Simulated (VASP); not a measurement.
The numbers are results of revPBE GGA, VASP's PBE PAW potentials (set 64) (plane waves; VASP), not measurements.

Input for VASP

KPOINTS:
```
Automatic mesh
0
Gamma
  16 16 9
0 0 0
```

File POSCAR:
```
W2C
1
    3.0623750000     0.0000000000     0.0000000000
   -1.5311870000     2.6520940000     0.0000000000
    0.0000000000     0.0000000000     4.6667340000
W C
2 1
Direct
  0.3419590000   0.6658980000   0.7469380000
  0.6578580000   0.3349230000   0.2548350000
  0.0001830000  -0.0008210000  -0.0017730000
```

**INCAR**
```
SYSTEM = W2C
PREC = Accurate
ENCUT = 400
EDIFF = 1E-6
NELM = 100
ALGO = Normal
LREAL = .FALSE.
LASPH = .TRUE.
ISMEAR = 0
SIGMA = 0.272
GGA = RE
LMAXMIX = 6
LWAVE = .FALSE.
LCHARG = .FALSE.
ISIF = 2
IBRION = 2
NSW = 50
EDIFFG = -0.1
```

POTCAR, in this order: W_sv C (PBE.64 set). Program: vasp_std.

The run wrote:

OSZICAR:
```
       N       E                     dE             d eps       ncg     rms          rms(c)
DAV:   1     0.296371632625E+03    0.29637E+03   -0.17109E+04 46536   0.156E+03
DAV:   2    -0.236975350777E+02   -0.32007E+03   -0.31055E+03 49500   0.472E+02
DAV:   3    -0.371428163162E+02   -0.13445E+02   -0.12919E+02 57660   0.918E+01
DAV:   4    -0.374511534538E+02   -0.30834E+00   -0.30320E+00 55776   0.125E+01
DAV:   5    -0.374583706958E+02   -0.72172E-02   -0.72004E-02 56584   0.164E+00    0.378E+01
DAV:   6    -0.339357967696E+02    0.35226E+01   -0.21114E+01 58496   0.297E+01    0.129E+01
DAV:   7    -0.337403412655E+02    0.19546E+00   -0.12118E+00 52840   0.874E+00    0.549E+00
DAV:   8    -0.337152997726E+02    0.25041E-01   -0.12643E-01 53876   0.369E+00    0.733E-01
DAV:   9    -0.337109659757E+02    0.43338E-02   -0.27848E-02 58884   0.250E+00    0.396E-01
DAV:  10    -0.337092025867E+02    0.17634E-02   -0.82098E-03 58224   0.122E+00    0.139E-01
DAV:  11    -0.337091087042E+02    0.93882E-04   -0.23605E-03 60672   0.423E-01    0.556E-02
DAV:  12    -0.337090747861E+02    0.33918E-04   -0.29387E-04 53492   0.118E-01    0.253E-02
DAV:  13    -0.337090746968E+02    0.89281E-07   -0.10176E-05 46724   0.289E-02    0.574E-03
DAV:  14    -0.337090745839E+02    0.11285E-06   -0.85364E-07 27652   0.884E-03
   1 F= -.33709075E+02 E0= -.33681968E+02  d E =-.337091E+02
       N       E                     dE             d eps       ncg     rms          rms(c)
DAV:   1    -0.336941592119E+02    0.14915E-01   -0.17255E+00 52248   0.240E+01    0.562E-01
DAV:   2    -0.337170211747E+02   -0.22862E-01   -0.24881E-01 46532   0.439E+00    0.317E-01
DAV:   3    -0.337169626203E+02    0.58554E-04   -0.48646E-03 59156   0.901E-01    0.176E-01
DAV:   4    -0.337168765748E+02    0.86046E-04   -0.77014E-04 55012   0.438E-01    0.111E-01
DAV:   5    -0.337168413075E+02    0.35267E-04   -0.25554E-04 54204   0.239E-01    0.259E-02
DAV:   6    -0.337168412812E+02    0.26364E-07   -0.17268E-05 52428   0.556E-02    0.989E-03
DAV:   7    -0.337168401878E+02    0.10934E-05   -0.55558E-06 50828   0.289E-02    0.286E-03
DAV:   8    -0.337168402136E+02   -0.25811E-07   -0.47805E-07 25356   0.716E-03
   2 F= -.33716840E+02 E0= -.33689574E+02  d E =-.776563E-02
       N       E                     dE             d eps       ncg     rms          rms(c)
DAV:   1    -0.337156895376E+02    0.11507E-02   -0.11301E-01 52284   0.614E+00    0.143E-01
DAV:   2    -0.337171801465E+02   -0.14906E-02   -0.16220E-02 46504   0.112E+00    0.803E-02
DAV:   3    -0.337171765099E+02    0.36366E-05   -0.31621E-04 59212   0.238E-01    0.444E-02
DAV:   4    -0.337171710272E+02    0.54827E-05   -0.51291E-05 55100   0.117E-01    0.282E-02
DAV:   5    -0.337171686017E+02    0.24255E-05   -0.16793E-05 54284   0.628E-02    0.617E-03
DAV:   6    -0.337171686117E+02   -0.99908E-08   -0.10024E-06 27120   0.142E-02
   3 F= -.33717169E+02 E0= -.33689842E+02  d E =-.809403E-02
       N       E                     dE             d eps       ncg     rms          rms(c)
DAV:   1    -0.337095344221E+02    0.76342E-02   -0.67416E-01 53240   0.156E+01    0.271E-01
DAV:   2    -0.337191761334E+02   -0.96417E-02   -0.10399E-01 46404   0.277E+00    0.128E-01
DAV:   3    -0.337191425771E+02    0.33556E-04   -0.15722E-03 58884   0.379E-01    0.761E-02
DAV:   4    -0.337191220144E+02    0.20563E-04   -0.18149E-04 52012   0.182E-01    0.457E-02
DAV:   5    -0.337191136524E+02    0.83620E-05   -0.64472E-05 54120   0.136E-01    0.184E-02
DAV:   6    -0.337191139596E+02   -0.30715E-06   -0.72111E-06 52784   0.388E-02
   4 F= -.33719114E+02 E0= -.33692010E+02  d E =-.194535E-02
```

OUTCAR:
```
------------------------ aborting loop because EDIFF is reached ----------------------------------------
  FORCE on cell =-STRESS in cart. coord.  units (eV):
  Direction    XX          YY          ZZ          XY          YZ          ZX
  --------------------------------------------------------------------------------------
  Total        0.7148829      0.7287844      0.9935929      0.0077667     -0.0156499      0.0152201
  in kB       30.2193550     30.8069920     42.0009123      0.3283106     -0.6615506      0.6433811
  external PRESSURE =      34.3424197 kB  Pullay stress =       0.0000000 kB
  volume of cell :       37.90
      direct lattice vectors                 reciprocal lattice vectors
     3.062375000  0.000000000  0.000000000     0.326543941  0.188530209  0.000000000
    -1.531187000  2.652094000  0.000000000     0.000000000  0.377060542  0.000000000
     0.000000000  0.000000000  4.666734000     0.000000000  0.000000000  0.214282622
  FREE ENERGIE OF THE ION-ELECTRON SYSTEM (eV)
  ---------------------------------------------------
  free  energy   TOTEN  =       -33.7191139596 eV

  energy  without entropy=      -33.6649054329  energy(sigma->0) =      -33.69200970

 reached required accuracy - stopping structural energy minimisation
```
(Selected blocks of OUTCAR.)

### CONTCAR
```
W2C
   1.00000000000000
     3.0623749999999998    0.0000000000000000    0.0000000000000000
    -1.5311870000000001    2.6520940000000000    0.0000000000000000
     0.0000000000000000    0.0000000000000000    4.6667339999999999
  W               C
     2     1
Direct
     0.3335683321056131    0.6661598560614501    0.7454592086427975
     0.6665245126779321    0.3336643282599480    0.2541691590488153
     0.9999071552164549    0.0001758156786018    0.0003716323083875
```

At this cut-off the stress carries a Pulay error, which pulls relaxed volumes low.

The structure comes from a computed database's W2C entry; how it stands against other phases isn't given here. In the starting cell atoms are displaced from their ideal sites. This run relaxes the ions in a fixed cell. The run is one of a series of settings (EDIFFG = -0.1, IBRION = 2, NSW = 50 against the base run), some of them coarse on purpose.
